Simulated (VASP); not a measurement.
# 1T-CaI2 monolayer and its bilayer, part 5 of 5

Aim: relax 1T-CaI2 monolayer, place its levels against the vacuum, then find how two sheets stack and bind.

VASP 6.6.1, plane waves and PAW; the level of theory is named at each step.

So far. Step 12 (A rigid stacking): Energy at zero smearing: -21.23409 eV. Step 13 (Relaxing the bilayer): The run ended after 18 ionic steps, 0.016 eV below its first step, once the forces on the free atoms met EDIFFG = -0.015.

### Step 14. Levels and bands of the bilayer

Level of this step: PBE with D3(BJ); plane waves and PAW (Ca_pv, I) (VASP).

The same static run as for one sheet shows what the neighbour does to the levels.

The input, INCAR:

```
SYSTEM = CaI2
PREC = Normal
ENCUT = 350
EDIFF = 1E-06
NELM = 120
ISMEAR = 0
SIGMA = 0.03
LREAL = .FALSE.
ALGO = Fast
GGA = PE
IVDW = 12
NBANDS = 28
LORBIT = 11
LWAVE = .FALSE.
LCHARG = .FALSE.
KPAR = 4
IDIPOL = 3
LDIPOL = .TRUE.
DIPOL = 0.5 0.5 0.5
LVHAR = .TRUE.
LVACPOTAV = .TRUE.
NEDOS = 1500
```

The input, POSCAR:

```
CaI2
1.0
    4.4441583729      0.0000000000      0.0000000000
   -2.2220791864      3.8487540494      0.0000000000
    0.0000000000      0.0000000000     27.2495088456
Ca I
2 4
Direct
    0.0000000000      0.0000000000      0.3727321995
    0.0000000000      0.0000000000      0.6272678005
    0.3333333300      0.6666666700      0.3072221287
    0.6666666700      0.3333333300      0.4380563176
    0.3333333300      0.6666666700      0.5619436824
    0.6666666700      0.3333333300      0.6927778713
```

The input, KPOINTS:

```
Automatic mesh
0
Gamma
9 9 1
0 0 0
```

The input, KPOINTS_OPT:

```
Line mode
14
Line-mode
Reciprocal
  0.00000000   0.00000000   0.00000000 GAMMA
  0.50000000   0.00000000   0.00000000 M

  0.50000000   0.00000000   0.00000000 M
  0.33333333   0.33333333   0.00000000 K

  0.33333333   0.33333333   0.00000000 K
  0.00000000   0.00000000   0.00000000 GAMMA
```

Potentials, in the order of the species: Ca_pv and I (PBE family, release 64).

Run with:

```bash
$ mpirun -np 4 vasp_std
```

The log of the run:

```text
[... set-up lines as in an earlier step ...]
 entering main loop
       N       E                     dE             d eps       ncg     rms          rms(c)
DAV:   1     0.412265098541E+03    0.41227E+03   -0.12780E+04   772   0.108E+03
DAV:   2     0.604642948577E+02   -0.35180E+03   -0.34492E+03   784   0.324E+02
DAV:   3    -0.146369761982E+02   -0.75101E+02   -0.69719E+02   940   0.138E+02
DAV:   4    -0.195842241636E+02   -0.49472E+01   -0.49389E+01   896   0.401E+01
DAV:   5    -0.198124429317E+02   -0.22822E+00   -0.22816E+00  1176   0.900E+00    0.538E+00
RMM:   6    -0.197192150388E+02    0.93228E-01   -0.23775E-01   939   0.277E+00    0.324E+00
RMM:   7    -0.197341011987E+02   -0.14886E-01   -0.72653E-01   910   0.375E+00    0.644E-01
RMM:   8    -0.197394650543E+02   -0.53639E-02   -0.68866E-02  1165   0.174E+00    0.821E-01
RMM:   9    -0.197482100843E+02   -0.87450E-02   -0.26518E-02  1159   0.748E-01    0.121E+00
RMM:  10    -0.197416137312E+02    0.65964E-02   -0.18163E-01  1198   0.151E+00    0.659E-01
RMM:  11    -0.197400657824E+02    0.15479E-02   -0.46848E-03  1077   0.392E-01    0.571E-01
RMM:  12    -0.197388005336E+02    0.12652E-02   -0.15961E-03  1199   0.217E-01    0.480E-01
RMM:  13    -0.197393474987E+02   -0.54697E-03   -0.31264E-04  1175   0.947E-02    0.505E-01
RMM:  14    -0.197364652612E+02    0.28822E-02   -0.25846E-02  1200   0.523E-01    0.204E-01
RMM:  15    -0.197365028668E+02   -0.37606E-04   -0.85588E-04  1218   0.134E-01    0.185E-01
RMM:  16    -0.197365203495E+02   -0.17483E-04   -0.12804E-04  1225   0.540E-02    0.201E-01
RMM:  17    -0.197364305485E+02    0.89801E-04   -0.35806E-04  1119   0.739E-02    0.853E-02
RMM:  18    -0.197366671863E+02   -0.23664E-03   -0.12404E-03  1159   0.133E-01    0.128E-01
RMM:  19    -0.197366717779E+02   -0.45916E-05   -0.17135E-04   975   0.573E-02    0.633E-02
RMM:  20    -0.197367071627E+02   -0.35385E-04   -0.11620E-04   880   0.379E-02    0.151E-02
RMM:  21    -0.197367260074E+02   -0.18845E-04   -0.86116E-06   811   0.178E-02    0.232E-02
RMM:  22    -0.197367339025E+02   -0.78951E-05   -0.30673E-06   726   0.121E-02    0.137E-02
RMM:  23    -0.197367444536E+02   -0.10551E-04   -0.34421E-05  1087   0.194E-02    0.140E-02
RMM:  24    -0.197367488445E+02   -0.43909E-05   -0.22835E-06   704   0.815E-03    0.744E-03
RMM:  25    -0.197367556773E+02   -0.68328E-05   -0.59074E-07   537   0.519E-03    0.517E-03
RMM:  26    -0.197367605210E+02   -0.48436E-05   -0.14804E-06   561   0.748E-03    0.119E-03
RMM:  27    -0.197367623852E+02   -0.18642E-05   -0.11290E-06   589   0.784E-03    0.205E-03
RMM:  28    -0.197367643606E+02   -0.19754E-05   -0.13140E-06   608   0.807E-03    0.232E-03
RMM:  29    -0.197367657577E+02   -0.13971E-05   -0.95693E-07   593   0.636E-03    0.437E-04
RMM:  30    -0.197367659840E+02   -0.22632E-06   -0.77920E-07   494   0.548E-03
 [... a notice as in an earlier step ...]

   1 F= -.21255398E+02 E0= -.21255398E+02  d E =-.735752E-11
 Start KPOINTS_OPT (optional k-point list driver)
k-point batch [1-12\42]
       N       E                     dE             ncg
DAV:   1    -0.415642000612E+03   -0.45405E+04      764
DAV:   2    -0.447739656841E+04   -0.40618E+04      708
DAV:   3    -0.551118594892E+04   -0.10338E+04      988
DAV:   4    -0.558608249433E+04   -0.74897E+02      880
DAV:   5    -0.558904857505E+04   -0.29661E+01     1216
DAV:   6    -0.558907818400E+04   -0.29609E-01     1084
DAV:   7    -0.558907946052E+04   -0.12765E-02     1144
DAV:   8    -0.558907951604E+04   -0.55512E-04     1108
DAV:   9    -0.558907951908E+04   -0.30407E-05      872
DAV:  10    -0.558907951937E+04   -0.29195E-06      664
[...]
k-point batch [37-42\42]
       N       E                     dE             ncg
DAV:   1     0.443151862646E+04   -0.71620E+03      356
DAV:   2     0.231845180601E+04   -0.21131E+04      344
DAV:   3     0.173649549598E+04   -0.58196E+03      500
DAV:   4     0.169055734955E+04   -0.45938E+02      424
DAV:   5     0.168853055740E+04   -0.20268E+01      648
DAV:   6     0.168851687636E+04   -0.13681E-01      568
DAV:   7     0.168851607498E+04   -0.80138E-03      584
DAV:   8     0.168851605071E+04   -0.24275E-04      584
DAV:   9     0.168851604952E+04   -0.11859E-05      464
DAV:  10     0.168851604943E+04   -0.94163E-07      376
```

The job ended after 88 s (4 MPI ranks of AMD EPYC 7R43, shared host; peak memory 1.1 GiB).

OUTCAR, selected parts (step 14):

```text
   NELECT =      44.0000    total number of electrons

 E-fermi :  -2.3338

 k-point     1 :       0.0000    0.0000    0.0000
  band No.  band energies     occupation
    ...
     18      -2.5473      2.00000
     19      -2.5338      2.00000
     20      -2.5338      2.00000
     21      -2.4605      2.00000
     22      -2.4605      2.00000
     23       2.0630      0.00000
     24       2.0796      0.00000
     25       2.1360      0.00000
     26       2.1419      0.00000
     27       2.1628      0.00000
    ...

 Edisp (eV)   -1.51863

  Total      -0.11249    -0.11249    -0.02478    -0.00000     0.00000     0.00000
  in kB      -0.38669    -0.38669    -0.08518    -0.00000     0.00000     0.00000
  external pressure =       -0.29 kB  Pullay stress =        0.00 kB

 POSITION                                       TOTAL-FORCE (eV/Angst)
 -----------------------------------------------------------------------------------
      0.00000      0.00000     10.15677         0.000000     -0.000000      0.000185
      0.00000      0.00000     17.09274         0.000000      0.000000     -0.000185
     -0.00000      2.56584      8.37165         0.000000     -0.000000     -0.001950
      2.22208      1.28292     11.93682         0.000000     -0.000000      0.000591
     -0.00000      2.56584     15.31269        -0.000000      0.000000     -0.000591
      2.22208      1.28292     18.87786        -0.000000      0.000000      0.001950
 -----------------------------------------------------------------------------------
    total drift:                                0.000000      0.000000     -0.000000

  FREE ENERGIE OF THE ION-ELECTRON SYSTEM (eV)
  ---------------------------------------------------
  free  energy   TOTEN  =       -21.2553976502 eV

  energy  without entropy=      -21.2553976502  energy(sigma->0) =      -21.25539765

 vacuum level on the upper side and lower side of the slab         4.166         4.166

[... 9 parts as in an earlier step ...]

[... 9 further parts left out ...]
```

Numbers from this step:

- electronic cycles: 30
- Fermi energy: -2.334 eV
- least gap on mesh and path: 3.717 eV
- least direct gap on mesh and path: 4.244 eV
- vacuum levels: 4.166, 4.166 eV
- ionisation potentials of the upper and lower face: 6.627, 6.627 eV
- electron affinities of the upper and lower face: 2.910, 2.910 eV

The electronic bands at the labelled points (eV, zero at the valence-band top; v1 is the highest filled band, c1 the lowest empty one):

| point | v4 | v3 | v2 | v1 | c1 | c2 | c3 | c4 |
| --- | --- | --- | --- | --- | --- | --- | --- | --- |
| Γ | -0.07 | -0.07 | 0.00 | 0.00 | 4.51 | 4.53 | 4.60 | 4.61 |
| 0.54 of the way | -0.46 | -0.45 | -0.35 | -0.23 | 4.03 | 4.10 | 5.09 | 5.13 |
| M | -0.71 | -0.70 | -0.62 | -0.61 | 3.72 | 3.79 | 5.46 | 5.47 |
| 0.54 of the way | -0.87 | -0.85 | -0.65 | -0.63 | 4.26 | 4.27 | 5.30 | 5.34 |
| K | -0.91 | -0.91 | -0.65 | -0.65 | 4.85 | 4.99 | 5.02 | 5.02 |
| 0.46 of the way | -0.65 | -0.57 | -0.44 | -0.32 | 4.45 | 4.52 | 4.56 | 4.64 |
| Γ | -0.07 | -0.07 | 0.00 | 0.00 | 4.51 | 4.53 | 4.60 | 4.60 |

Of the projections kept (Ca, I), the largest for each band there; the rest of the weight can lie on other orbitals:

| point | v4 | v3 | v2 | v1 | c1 | c2 | c3 | c4 |
| --- | --- | --- | --- | --- | --- | --- | --- | --- |
| Γ | I 0.97 | I 0.97 | I 0.97 | I 0.97 | Ca 0.79 | Ca 0.89 | Ca 0.95 | Ca 0.94 |
| M | I 0.87 | I 0.90 | I 0.90 | I 0.92 | Ca 0.87 | Ca 0.89 | Ca 0.91 | Ca 0.91 |
| K | I 0.89 | I 0.89 | I 0.87 | I 0.87 | Ca 0.94 | Ca 0.96 | Ca 0.88 | Ca 0.88 |
| Γ | I 0.97 | I 0.97 | I 0.97 | I 0.97 | Ca 0.79 | Ca 0.88 | Ca 0.95 | Ca 0.95 |

The planar average of the electrostatic potential oscillates, so the rows of the table below give means over windows of 1 Å about each position, cut where the curve ends. Its maxima inside the range that stand out by 2 % of the span (Å: eV): 9.4: -0.210, 10.9: -0.256, 13.6: 5.85, 16.3: -0.256, 17.8: -0.210. Its minima: 8.4: -8.92, 10.2: -2.78, 11.9: -8.98, 15.4: -8.98, 17.1: -2.78, 18.8: -8.92.

Zero at the Fermi level. The planar average of the electrostatic potential by height; means over each step:

| height (Å) | planar average of the electrostatic potential (eV) |
| --- | --- |
| 0 | 6.50 |
| 1 | 6.50 |
| 2 | 6.50 |
| 3 | 6.50 |
| 4 | 6.50 |
| 5 | 6.50 |
| 6 | 6.44 |
| 7 | 5.34 |
| 8 | -4.75 |
| 9 | -3.89 |
| 10 | -2.05 |
| 11 | -1.94 |
| 12 | -7.19 |
| 13 | 3.37 |
| 14 | 4.94 |
| 15 | -5.44 |
| 16 | -3.48 |
| 17 | -2.13 |
| 18 | -2.16 |
| 19 | -6.90 |
| 20 | 3.95 |
| 21 | 6.38 |
| 22 | 6.49 |
| 23 | 6.50 |
| 24 | 6.50 |
| 25 | 6.50 |
| 26 | 6.50 |
| 27 | 6.50 |

Density of states in the PAW spheres, an atom over height of the layer and energy from the Fermi level.

Ten even steps from '_' (0.00 states/eV) to '@' (2.42 states/eV), each cell a mean:
```
____________
____________
--__====__--
@@::@@@@::@@
**..++++..**
--__::::__--
--..----..--
::..----..::
____________
____________
____________
____________
____________
____________
____________
____________
____________
____________
____________
____________
____________
____________
```
Columns: height of the layer (Å) from 8.4 to 18.9 (not evenly spaced); rows upwards: energy from the Fermi level (eV) from -7.9 to 0.5.

The map of layer states is cut here 0.5 eV above the Fermi level, so it leaves out the states above that.

The vacuum level lies 6.63 eV above the highest filled level at the upper face; both faces agree, as the slab has next to no dipole.

The program found no field-free point at its default tolerance, but its printed level agrees with the flat part of the planar average.

### Step 15. Putting the energies together

This step: monolayer and bilayer, PBE + D3(BJ); plane waves and PAW (VASP 6.6.1).

Derived from the runs above.

Numbers from this step:

```yaml
polarisability_per_area_of_the_slab_or_monolayer: 0.4103 Å
gap_with_spin_orbit: 3.449 eV
binding_energy: -11.71 meV/Å²
interlayer_gap: 3.376 Å
bilayer_gap: 3.717 eV
bilayer_level_below_vacuum: 6.627 eV
lattice_a: 4.444 Å
lattice_b: 4.444 Å
thickness: 3.575 Å
monolayer_gap: 3.789 eV
ionisation_potential_at_the_upper_face: 6.643 eV
```

VASP counts both for electrons: a positive EFIELD is a field along -c, and a positive dipole, in electrons times A, points along -c. Field, by row:

| EFIELD (eV/Å) | dipole along z of the monolayer (e Å) | energy change of the monolayer (eV) |
| --- | --- | --- |
| -0.1 | -0.04874 | -0.002441 |
| 0 | 0 | 0 |
| 0.1 | 0.04874 | -0.002441 |

Rigid sheets, 3.1 Å apart. Stackings, by row:

| stacking | energy above the lowest (meV/Å²) |
| --- | --- |
| same orientation, shift 0.00 0.00 | 0 |
| turned by 180 degrees, shift 0.33 0.67 | 0.2879 |
| same orientation, shift 0.67 0.33 | 0.5742 |
| same orientation, shift 0.33 0.67 | 36.73 |
| turned by 180 degrees, shift 0.00 0.00 | 36.75 |

The polarisability is the slope of the dipole against the field, as a volume for each unit of area.

### Step 16. Results

| Property | Result |
| --- | --- |
| lattice a | 4.44 Å |
| monolayer gap | 3.79 eV |
| gap with spin orbit | 3.45 eV |
| binding energy | -11.7 meV/Å² |
| interlayer gap | 3.38 Å |
| bilayer gap | 3.72 eV |
| polarisability per area of the slab or monolayer | 0.410 Å |

In words: The monolayer relaxes to a = 4.444 Å and has a gap of 3.79 eV (3.45 eV with spin-orbit coupling). The ionisation potential is 6.64 eV at both faces. Of 5 rigid stackings the lowest has the upper sheet in the same orientation and shifted by (0.00, 0.00) in cell vectors, and the highest lies 36.8 meV/Å² above it. Relaxed, the sheets lie 3.38 Å apart and bind by 11.7 meV/Å². The next stacking lies close, and only the lowest was relaxed, so the order could change. The second sheet narrows the gap, to 3.72 eV. All runs are without spin polarisation. The bilayer keeps the monolayer's lattice, and only high-symmetry stackings were tried. Semilocal gaps are too small. Levels against the vacuum, binding and the bilayer's gap are without spin-orbit coupling.

[Lines on the potential files, build, host, timing and source positions are cut from VASP's logs without a mark.]

[Logs are printed without paths, hosts, clocks, repeated set-up lines and the standing remarks that a program may print on its own settings, such as how far it seeks lower states.]

[Hosts, paths, dates, database ids (printed as entryN), source tags and the programs' standing remarks are cut or masked in the printed files.]

[Runs that stopped without an error message from VASP are left out.]

[In band tables of VASP the shares of atoms and orbitals are scaled to a sum of 1 inside the atoms' spheres.]
